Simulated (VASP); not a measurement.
Output of a VASP run:

OSZICAR:
```
...
DAV:   6    -0.363301443641E+02    0.10444E-05   -0.88221E-06  2153   0.198E-02    0.990E-03
DAV:   7    -0.363301440096E+02    0.35450E-06   -0.12580E-06  1182   0.147E-02
   4 F= -.41745909E+01 E0= -.41745909E+01  d E =-.367181E+00
       N       E                     dE             d eps       ncg     rms          rms(c)
DAV:   1    -0.362898628200E+02    0.40282E-01   -0.93130E-03  2373   0.180E+00    0.189E-01
DAV:   2    -0.362892969767E+02    0.56584E-03   -0.31682E-03  2323   0.153E+00    0.750E-02
DAV:   3    -0.362892336680E+02    0.63309E-04   -0.12268E-04  2414   0.196E-01    0.423E-02
DAV:   4    -0.362892087839E+02    0.24884E-04   -0.74307E-05  1973   0.424E-02    0.966E-03
DAV:   5    -0.362892077459E+02    0.10380E-05   -0.51447E-06  2043   0.398E-02    0.760E-03
DAV:   6    -0.362892077313E+02    0.14528E-07   -0.17216E-06  1316   0.899E-03
   5 F= -.41745493E+01 E0= -.41745493E+01  d E =-.367139E+00
       N       E                     dE             d eps       ncg     rms          rms(c)
DAV:   1    -0.362772029575E+02    0.12005E-01   -0.11462E-01  1860   0.164E+00    0.244E-01
DAV:   2    -0.362776746418E+02   -0.47168E-03   -0.85738E-03  2384   0.733E-01    0.139E-01
DAV:   3    -0.362775719536E+02    0.10269E-03   -0.38141E-04  2382   0.215E-01    0.788E-02
DAV:   4    -0.362775460156E+02    0.25938E-04   -0.15748E-04  2603   0.120E-01    0.304E-02
DAV:   5    -0.362775457763E+02    0.23934E-06   -0.22936E-05  2178   0.508E-02    0.140E-02
DAV:   6    -0.362775455209E+02    0.25539E-06   -0.75505E-07  1378   0.948E-03
   6 F= -.41767801E+01 E0= -.41767801E+01  d E =-.223081E-02
       N       E                     dE             d eps       ncg     rms          rms(c)
DAV:   1    -0.362778717565E+02   -0.32598E-03   -0.51944E-05  1895   0.350E-02    0.517E-03
DAV:   2    -0.362778718342E+02   -0.77685E-07   -0.32162E-06  1921   0.168E-02
   7 F= -.41767808E+01 E0= -.41767808E+01  d E =-.223158E-02
       N       E                     dE             d eps       ncg     rms          rms(c)
DAV:   1    -0.363582186076E+02   -0.80347E-01   -0.34127E-02  2380   0.346E+00    0.360E-01
DAV:   2    -0.363561611522E+02    0.20575E-02   -0.11532E-02  2331   0.288E+00    0.145E-01
DAV:   3    -0.363559155846E+02    0.24557E-03   -0.45204E-04  2479   0.360E-01    0.819E-02
DAV:   4    -0.363558059948E+02    0.10959E-03   -0.26209E-04  2022   0.819E-02    0.181E-02
DAV:   5    -0.363558017258E+02    0.42691E-05   -0.18783E-05  2677   0.760E-02    0.148E-02
DAV:   6    -0.363558002115E+02    0.15142E-05   -0.58183E-06  2097   0.163E-02    0.768E-03
DAV:   7    -0.363557997056E+02    0.50599E-06   -0.78936E-07  1126   0.103E-02
   8 F= -.41766358E+01 E0= -.41766358E+01  d E =0.145039E-03
       N       E                     dE             d eps       ncg     rms          rms(c)
DAV:   1    -0.363069506990E+02    0.48850E-01   -0.13928E-02  2380   0.222E+00    0.230E-01
DAV:   2    -0.363061115853E+02    0.83911E-03   -0.47851E-03  2316   0.187E+00    0.927E-02
DAV:   3    -0.363060165331E+02    0.95052E-04   -0.19088E-04  2432   0.241E-01    0.519E-02
DAV:   4    -0.363059775887E+02    0.38944E-04   -0.10810E-04  2008   0.524E-02    0.115E-02
DAV:   5    -0.363059761537E+02    0.14349E-05   -0.74727E-06  2485   0.472E-02    0.945E-03
DAV:   6    -0.363059760155E+02    0.13816E-06   -0.19770E-06  1234   0.109E-02
   9 F= -.41768569E+01 E0= -.41768569E+01  d E =-.761196E-04
```

**OUTCAR**
```
------------------------ aborting loop because EDIFF is reached ----------------------------------------
  FORCE on cell =-STRESS in cart. coord.  units (eV):
  Direction    XX          YY          ZZ          XY          YZ          ZX
  --------------------------------------------------------------------------------------
  Total       32.1525880     32.1525880     32.0865174      0.0000000      0.0000000      0.0000000
  in kB      450.3287054    450.3287054    449.4033222      0.0000000      0.0000000      0.0000000
  external PRESSURE =       0.0202443 kB  Pullay stress =     450.0000000 kB
  volume of cell :      114.39
      direct lattice vectors                 reciprocal lattice vectors
    -2.448489924  2.448489924  4.770240256     0.000000000  0.204207498  0.104816524
     2.448489924 -2.448489924  4.770240256     0.204207498  0.000000000  0.104816524
     2.448489924  2.448489924 -4.770240256     0.204207498  0.204207498  0.000000000
 POSITION                                       TOTAL-FORCE (eV/Angst)
 -----------------------------------------------------------------------------------
     -0.00000      0.00000      0.00000        -0.000000      0.000000      0.000000
     -0.00000      2.44849      2.38512        -0.000000     -0.000000     -0.000000
      0.00000      0.00000      4.77024        -0.000000     -0.000000     -0.000000
      2.44849     -0.00000      2.38512         0.000000     -0.000000     -0.000000
      1.18529      1.22424      5.96280        -0.000622     -0.000000     -0.000000
      1.22424     -1.18529      3.57768         0.000000      0.000622      0.000000
      1.26320      1.22424      1.19256         0.000622      0.000000      0.000000
      1.22424      3.63378     -1.19256        -0.000000     -0.000622     -0.000000
 -----------------------------------------------------------------------------------
    total drift:                                0.000012      0.000012      0.000012
  FREE ENERGIE OF THE ION-ELECTRON SYSTEM (eV)
  ---------------------------------------------------
  free  energy   TOTEN  =       -36.3059760155 eV

  energy  without entropy=      -36.3059760155  energy(sigma->0) =      -36.30597602
  enthalpy is  TOTEN    =        -4.1768569457 eV   P V=       32.1291190698

 reached required accuracy - stopping structural energy minimisation
```
(Selected blocks of OUTCAR.)

**POSCAR**
```
ZnSiP2
1
   -2.5004413860     2.5004413860     4.8752822970
    2.5004413860    -2.5004413860     4.8752822970
    2.5004413860     2.5004413860    -4.8752822970
Zn Si P
2 2 4
Direct
  0.0000000000   0.0000000000   0.0000000000
  0.7500000000   0.2500000000   0.5000000000
  0.5000000000   0.5000000000   0.0000000000
  0.2500000000   0.7500000000   0.5000000000
  0.8750000000   0.8656720828   0.4906720828
  0.1343279172   0.6250000000   0.0093279172
  0.3750000000   0.3843279172   0.5093279172
  0.6156720828   0.1250000000   0.9906720828
```

Problem. Write an INCAR and KPOINTS that could have produced this output.

Solution. Several could match; the one computed here: the input of the run itself, PBEsol GGA, plane waves, VASP's PBE PAW potentials (set 64).

INCAR:
```
! general
SYSTEM  = ZnSiP2
PREC    = Accurate
ENCUT   = 500   ! plane-wave cut-off (eV)
LREAL   = .FALSE.   ! projection in real space or not
LASPH   = .TRUE.   ! aspherical one-centre terms

! electronic loop
EDIFF   = 1E-6
NELM    = 100   ! most electronic steps
ALGO    = Normal   ! blocked Davidson
LMAXMIX = 4

! smearing
ISMEAR  = 0   ! Gaussian
SIGMA   = 0.05   ! width (eV)

! functional
GGA     = PS   ! PBEsol

! ions
IBRION  = 2
NSW     = 40   ! most ionic steps
ISIF    = 3
EDIFFG  = -0.02
PSTRESS = 450   ! kbar

! output
LWAVE   = .FALSE.
LCHARG  = .FALSE.
```

### KPOINTS
```
Automatic mesh
0
gamma
 6 6 6
```

POTCAR, in this order: Zn Si P (PBE.64 set). Program: vasp_std.

Energy and stress use the plane-wave basis of the starting cell.

The compound is ZnSiP2 in the chalcopyrite structure. This run relaxes it under an external pressure of 45 GPa. Symmetry was kept, so distortions that lower it aren't found.
